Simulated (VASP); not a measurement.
Computed with PBE GGA, VASP's PBE PAW potentials (set 64) (plane waves; VASP).

A VASP calculation is set up with these files.

### KPOINTS
```
Automatic
0
G
  10 10 6
```

INCAR:
```
# general
SYSTEM   =  MnAs
PREC     =  Accurate
ENCUT    =  500
LREAL    =  .FALSE.
LASPH    =  .TRUE.

# electronic loop
EDIFF    =  1E-6
NELM     =  100
ALGO     =  Normal
LMAXMIX  =  4

# smearing
ISMEAR   =  1
SIGMA    =  0.1

# functional
GGA      =  PE

# spin
ISPIN    =  2
MAGMOM   =  2*2.9 2*-0.1

# ions
IBRION   =  2
NSW      =  40
ISIF     =  3
EDIFFG   =  -0.02
PSTRESS  =  50

# output
LWAVE    =  .FALSE.
LCHARG   =  .FALSE.
LORBIT   =  10
```

POSCAR:
```
MnAs
1.0
  1.7939632691  -3.1072350638   0.0000000000
  1.7939632691   3.1072350638   0.0000000000
  0.0000000000   0.0000000000   5.4078672948
Mn As
2 2
Direct
  0.0000000000   0.0000000000   0.5000000000
  0.0000000000   0.0000000000   0.0000000000
  0.3333330000   0.6666670000   0.2500000000
  0.6666670000   0.3333330000   0.7500000000
```

POTCAR, in this order: Mn_pv As (PBE.64 set). Program: vasp_std.

**Question.** What will the output report for the number of irreducible k-points (NKPTS), largest plane-wave count, number of space-group operations, FFT grid (NGX, NGY, NGZ)?

**Answer.** 
| Quantity | Value |
|---|---|
| number of irreducible k-points (NKPTS) | 56 |
| largest plane-wave count | 1580 |
| number of space-group operations | 24 |
| FFT grid (NGX, NGY, NGZ) | 28 × 28 × 40 |

The compound is MnAs in the NiAs type structure. It was relaxed first under an external pressure of 5 GPa.
